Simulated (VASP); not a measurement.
# Si5Br in VASP: work function with LDA

Aim: the work function of Si5Br with LDA.

All numbers are computed with VASP 6.6.1; they aren't measurements. Logs are shortened: lines on timing, memory, paths and dates and some standing lists are left out, and cuts for length are marked.

## (1) The structure

The cell holds a slab with vacuum, 12 atoms: a = 3.821 Å, b = 3.821 Å, c = 31.758 Å, α = 90.00°, β = 90.00°, γ = 120.00°.

The cell was built by a generator and needn't be a form met in nature.

## (2) Work function, LDA

Contents of INCAR:

```
SYSTEM = Si5Br
PREC = Accurate ; ENCUT = 520
EDIFF = 1E-7 ; ISMEAR = 0
SIGMA = 0.03 ; LREAL = .FALSE.
LASPH = .TRUE. ; NELM = 60
ALGO = Normal ; ISIF = 2
LWAVE = .FALSE. ; LCHARG = .TRUE.
LDIPOL = .TRUE. ; IDIPOL = 3
DIPOL = 0.5 0.5 0.500 ; GGA = CA
LVHAR = .TRUE. ; LVACPOTAV = .TRUE.
KPAR = 4
```

Contents of KPOINTS:

```
regular mesh
0
G
  8 8 1
  0 0 0
```

Contents of POSCAR:

```
Si5Br                                   
1.0
    3.8205120900      0.0000000000      0.0000000000
   -1.9102560000      3.3086605700      0.0000000000
    0.0000000000      0.0000000000     31.7575610000
  Si              Br            
    10     2
Direct
     0.0000000000000000    1.0000000000000000    0.2917758220350998
     0.6666669999999968    0.3333330000000032    0.3157041123802972
     0.6666669999999968    0.3333330000000032    0.3894621557067565
     0.3333330000000032    0.6666669999999968    0.4140298518497332
     0.3333330000000032    0.6666669999999968    0.4877045131488421
     0.0000000000000000    0.0000000000000000    0.5122986168511541
     0.0000000000000000    0.0000000000000000    0.5859701481502669
     0.6666669999999968    0.3333330000000032    0.6105378442932506
     0.6666669999999968    0.3333330000000032    0.6842958876197026
     0.3333330000000032    0.6666669999999968    0.7082241779649002
     0.3333330000000032    0.6666669999999968    0.7780442467136959
     0.0000000000000000    1.0000000000000000    0.2219557532863043
```

Potentials or basis: VASP PAW LDA potentials, release 64 (Si, Br).

Command:

```console
$ cat potpaw_LDA.64/Si/POTCAR potpaw_LDA.64/Br/POTCAR > POTCAR
$ mpirun -np 4 vasp_std > vasp.out
```

OUTCAR:

```text
SYSTEM = Si5Br
   PREC = Accurate
   ENCUT = 520
   EDIFF = 1E-7
   ISMEAR = 0
   LREAL = .FALSE.
   LASPH = .TRUE.
   NELM = 60
   ISIF = 2
   GGA = CA

 ion  position               nearest neighbor table
   1  0.000  0.000  0.292-  12 2.22   2 2.33   2 2.33   2 2.33
   2  0.667  0.333  0.316-   1 2.33   1 2.33   1 2.33   3 2.34
   3  0.667  0.333  0.389-   4 2.34   4 2.34   4 2.34   2 2.34
   4  0.333  0.667  0.414-   3 2.34   3 2.34   3 2.34   5 2.34
   5  0.333  0.667  0.488-   4 2.34   6 2.34   6 2.34   6 2.34
   6  0.000  0.000  0.512-   7 2.34   5 2.34   5 2.34   5 2.34
   7  0.000  0.000  0.586-   6 2.34   8 2.34   8 2.34   8 2.34
   8  0.667  0.333  0.611-   7 2.34   7 2.34   7 2.34   9 2.34
   9  0.667  0.333  0.684-  10 2.33  10 2.33  10 2.33   8 2.34
  10  0.333  0.667  0.708-  11 2.22   9 2.33   9 2.33   9 2.33
  11  0.333  0.667  0.778-  10 2.22
  12  0.000  0.000  0.222-   1 2.22

  LATTYP: Found a hexagonal cell.
 ALAT       =     3.8205120900
 C/A-ratio  =     8.3123833276

  Lattice vectors:

 A1 = (   3.8205120900,   0.0000000000,   0.0000000000)
 A2 = (  -1.9102560000,   3.3086605700,   0.0000000000)
 A3 = (   0.0000000000,   0.0000000000,  31.7575610000)

Analysis of symmetry for initial positions (statically):
=====================================================================
 Subroutine PRICEL returns:
 Original cell was already a primitive cell.

 Routine SETGRP: Setting up the symmetry group for a
 hexagonal supercell.

 Subroutine GETGRP returns: Found 12 space group operations
 (whereof  6 operations were pure point group operations)
 out of a pool of 24 trial point group operations.

The static configuration has the point symmetry C_3v.
 The point group associated with its full space group is D_3d.

Analysis of symmetry for dynamics (positions and initial velocities):
=====================================================================
 Subroutine PRICEL returns:
 Original cell was already a primitive cell.

 Routine SETGRP: Setting up the symmetry group for a
 hexagonal supercell.

 Subroutine GETGRP returns: Found 12 space group operations
 (whereof  6 operations were pure point group operations)
 out of a pool of 24 trial point group operations.

The dynamic configuration has the point symmetry C_3v.
 The point group associated with its full space group is D_3d.

 Subroutine INISYM returns: Found 12 space group operations
 (whereof  6 operations are pure point group operations),
 and found     1 'primitive' translations

----------------------------------------------------------------------------------------

                                     Primitive cell

  volume of cell :     401.4403

  direct lattice vectors                    reciprocal lattice vectors
     3.820512090  0.000000000  0.000000000     0.261745016  0.151118550  0.000000000
    -1.910256000  3.308660570  0.000000000     0.000000000  0.302237107  0.000000000
     0.000000000  0.000000000 31.757561000     0.000000000  0.000000000  0.031488564

  length of vectors
     3.820512090  3.820512106 31.757561000     0.302237109  0.302237107  0.031488564

  position of ions in fractional coordinates (direct lattice)
     0.000000000  0.000000000  0.291775822
     0.666667000  0.333333000  0.315704112
     0.666667000  0.333333000  0.389462156
     0.333333000  0.666667000  0.414029852
     0.333333000  0.666667000  0.487704513
     0.000000000  0.000000000  0.512298617
     0.000000000  0.000000000  0.585970148
     0.666667000  0.333333000  0.610537844
     0.666667000  0.333333000  0.684295888
     0.333333000  0.666667000  0.708224178
     0.333333000  0.666667000  0.778044247
     0.000000000  0.000000000  0.221955753

  ion indices of the primitive-cell ions
   primitive index   ion index
                 1           1
                 2           2
                 3           3
                 4           4
                 5           5
                 6           6
                 7           7
                 8           8
                 9           9
                10          10
                11          11
                12          12

----------------------------------------------------------------------------------------

 KPOINTS: regular mesh

Automatic generation of k-mesh.
 Grid dimensions read from file:
 generate k-points for:    8    8    1

 Generating k-lattice:

  Cartesian coordinates                     Fractional coordinates (reciprocal lattice)
     0.032718127  0.018889819  0.000000000     0.125000000 -0.000000000  0.000000000
     0.000000000  0.037779638  0.000000000     0.000000000  0.125000000  0.000000000
     0.000000000  0.000000000  0.031488564     0.000000000  0.000000000  1.000000000

  Length of vectors
     0.037779639  0.037779638  0.031488564

  Shift w.r.t. Gamma in fractional coordinates (k-lattice)
     0.000000000  0.000000000  0.000000000

 Subroutine IBZKPT returns following result:
 ===========================================

 Found     10 irreducible k-points:

 Following reciprocal coordinates:
            Coordinates               Weight
  0.000000  0.000000  0.000000      1.000000
  0.125000  0.000000  0.000000      6.000000
  0.250000  0.000000  0.000000      6.000000
  0.375000  0.000000  0.000000      6.000000
  0.500000  0.000000  0.000000      3.000000
  0.125000  0.125000  0.000000      6.000000
  0.250000  0.125000  0.000000     12.000000
  0.375000  0.125000  0.000000     12.000000
  0.250000  0.250000  0.000000      6.000000
  0.375000  0.250000  0.000000      6.000000
   k-points           NKPTS =     10   k-points in BZ     NKDIM =     10   number of bands    NBANDS=     34
   number of dos      NEDOS =    301   number of ions     NIONS =     12
   total plane-waves  NPLWV = 188160
   dimension x,y,z NGX =    28 NGY =   28 NGZ =  240
   dimension x,y,z NGXF=    56 NGYF=   56 NGZF=  480
   ions per type =              10   2
   NGX,Y,Z   is equivalent  to a cutoff of  12.18, 12.18, 12.56 a.u.
   NGXF,Y,Z  is equivalent  to a cutoff of  24.37, 24.37, 25.13 a.u.
 SYSTEM =  Si5Br
   PREC   = accura    normal or accurate (medium, high low for compatibility)
   ISTART =      0    job   : 0-new  1-cont  2-samecut
   ICHARG =      2    charge: 1-file 2-atom 10-const
   ISPIN  =      1    spin polarized calculation?
   LNONCOLLINEAR =      F non collinear calculations
   LSORBIT =      F    spin-orbit coupling
   LASPH  =      T    aspherical Exc in radial PAW
   ENCUT  =  520.0 eV  38.22 Ry    6.18 a.u.   7.10  7.10 59.05*2*pi/ulx,y,z
   NELM   =     60;   NELMIN=  2; NELMDL= -5     # of ELM steps
   EDIFF  = 0.1E-06   stopping-criterion for ELM
   LREAL  =      F    real-space projection
   EDIFFG = 0.1E-05   stopping-criterion for IOM
   NSW    =      0    number of steps for IOM
   IBRION =     -1    ionic relax: 0-MD 1-quasi-New 2-CG
   NFREE  =      0    steps in history (QN), initial steepest desc. (CG)
   ISIF   =      2    stress and relaxation
   ISYM   =      2    0-nonsym 1-usesym 2-fastsym
   POTIM  = 0.5000    time-step for ionic-motion
   TEBEG  =    0.0;   TEEND  =   0.0 temperature during run
   PSTRESS=    0.0 pullay stress
   NELECT =      54.0000    total number of electrons
   NUPDOWN=      -1.0000    fix difference up-down
   EMIN   =  10.00;   EMAX   =-10.00  energy-range for DOS
   EFERMI =   0.00;   METHOD = LEGACY
   ISMEAR =     0;   SIGMA  =   0.03  broadening in eV -4-tet -1-fermi 0-gaus
   EFERMI_NEDOS =   21; number of points for ismear=-14 and -15
   IALGO  =     38    algorithm
   IMIX   =      4    mixing-type and parameters
     AMIX     =   0.40;   BMIX     =  1.00
     AMIX_MAG =   1.60;   BMIX_MAG =  1.00
  volume/ion in A,a.u.               =      33.45       225.75
  Fermi-wavevector in a.u.,A,eV,Ry     =   0.838814  1.585129  9.573185  0.703609
  Thomas-Fermi vector in A             =   1.952930
   LORBIT       =      0    0 simple, 1 ext, 2 COOP (PROOUT), +10 PAW based schemes
   GGA     = CA    functional components
   LHFCALC =     F    Hartree Fock is set to
   AEXX    =    0.0000 exact exchange contribution
   IVDW    =     0    specifies the selected vdW correction
   LEPSILON=     F    determine dielectric tensor
   LRPA    =     F    only Hartree local field effects (RPA)
 non-spin polarized calculation
 Gauss-broadening in eV      SIGMA  =   0.03
  energy-cutoff  :      520.00
  volume of cell :      401.44
 maximum number of plane-waves:     10859
   NGX = 15   NGY = 15   NGZ =119

 number of electron      54.0000001 magnetization

 dipolmoment           0.000000      0.000000     -0.000419 electrons x Angstroem

 Free energy of the ion-electron system (eV)
  ---------------------------------------------------
  ext. energy  EPLUGINS =         0.00000000
  ---------------------------------------------------
  free energy    TOTEN  =       -65.34699566 eV

  energy without entropy =      -65.34699566  energy(sigma->0) =      -65.34699566

 E-fermi :   1.2723     XC(G=0):  -6.3599

 val. band max:        1.1398647842   @ k =   0.0000   0.0000   0.0000
 cond. band min:       1.7676184679   @ k =   0.5000   0.0000   0.0000
 fundamental gap:      0.6277536836
 Fermi energy:         1.2723436770

 k-point     1 :       0.0000    0.0000    0.0000
  band No.  band energies     occupation
      1     -14.2386      2.00000
      2     -14.2326      2.00000
      3     -10.8325      2.00000
      4     -10.4853      2.00000
      5      -9.9431      2.00000
      6      -9.3147      2.00000
[... 26 lines left out ...]
     33       3.8645      0.00000
     34       3.8645      0.00000
[... 302 lines left out ...]
      4      -7.8764      2.00000
      5      -7.6621      2.00000
      6      -7.3759      2.00000
[... 26 lines left out ...]
     33       4.5743      0.00000
     34       5.0039      0.00000

------------------------ aborting loop because EDIFF is reached ----------------------------------------

  FORCE on cell =-STRESS in cart. coord.  units (eV):
  Direction    XX          YY          ZZ          XY          YZ          ZX
  --------------------------------------------------------------------------------------
  -------------------------------------------------------------------------------------
  Total        0.6269110      0.6269111     -0.1151735      0.0000000      0.0000000     -0.0000000
  in kB        2.5020476      2.5020477     -0.4596658      0.0000000      0.0000000     -0.0000000
  external PRESSURE =       1.5148098 kB  Pullay stress =       0.0000000 kB

 VOLUME and BASIS-vectors are now :
 -----------------------------------------------------------------------------
  energy-cutoff  :      520.00
  volume of cell :      401.44
      direct lattice vectors                 reciprocal lattice vectors
     3.820512090  0.000000000  0.000000000     0.261745016  0.151118550  0.000000000
    -1.910256000  3.308660570  0.000000000     0.000000000  0.302237107  0.000000000
     0.000000000  0.000000000 31.757561000     0.000000000  0.000000000  0.031488564

 POSITION                                       TOTAL-FORCE (eV/Angst)
 -----------------------------------------------------------------------------------
      0.00000      0.00000      9.26609         0.000000     -0.000000     -0.000603
      1.91026      1.10289     10.02599         0.000000      0.000000      0.002572
      1.91026      1.10289     12.36837        -0.000000      0.000000      0.002838
     -0.00000      2.20577     13.14858        -0.000000     -0.000000      0.008944
     -0.00000      2.20577     15.48831         0.000000     -0.000000      0.007920
      0.00000      0.00000     16.26935        -0.000000      0.000000     -0.007920
      0.00000      0.00000     18.60898         0.000000      0.000000     -0.008944
      1.91026      1.10289     19.38919         0.000000     -0.000000     -0.002838
      1.91026      1.10289     21.73157        -0.000000     -0.000000     -0.002572
     -0.00000      2.20577     22.49147        -0.000000      0.000000      0.000603
     -0.00000      2.20577     24.70879         0.000000     -0.000000      0.000555
      0.00000      0.00000      7.04877        -0.000000      0.000000     -0.000555
 -----------------------------------------------------------------------------------
    total drift:                                0.001296     -0.000748     -0.021423

  FREE ENERGIE OF THE ION-ELECTRON SYSTEM (eV)
  ---------------------------------------------------
  free  energy   TOTEN  =       -65.3469956621 eV

  energy  without entropy=      -65.3469956621  energy(sigma->0) =      -65.34699566

 vacuum level on the upper side and lower side of the slab         6.586         6.592
```

It took 62 s on 4 MPI ranks of Intel Xeon 6975P-C (Granite Rapids), shared host; peak memory 0.4 GiB.

Results:

- Free energy: -65.3470 eV
- Largest force: 0.009 eV/Å
- Band gap on the k mesh: 0.63 eV, indirect (least direct gap 1.47 eV)
- Ionisation potential of the upper face: 5.45 eV

Forces on the atoms (eV/Å):
```
Si   0.000  0.000 -0.001
Si   0.000  0.000  0.003
Si   0.000  0.000  0.003
Si   0.000  0.000  0.009
Si   0.000  0.000  0.008
Si   0.000  0.000 -0.008
Si   0.000  0.000 -0.009
Si   0.000  0.000 -0.003
Si   0.000  0.000 -0.003
Si   0.000  0.000  0.001
Br   0.000  0.000  0.001
Br   0.000  0.000 -0.001
```

Levels at points of the mesh, in eV from the valence-band top:
| k point | band 24 | band 25 | band 26 | band 27 | band 28 | band 29 | band 30 | band 31 |
| --- | --- | --- | --- | --- | --- | --- | --- | --- |
| (0.00, 0.00, 0.00) | -0.15 | -0.15 | 0.00 | 0.00 | 1.47 | 1.59 | 1.75 | 2.11 |
| (0.50, 0.00, 0.00) | -1.70 | -1.67 | -1.14 | -1.05 | 0.63 | 0.91 | 1.05 | 1.38 |
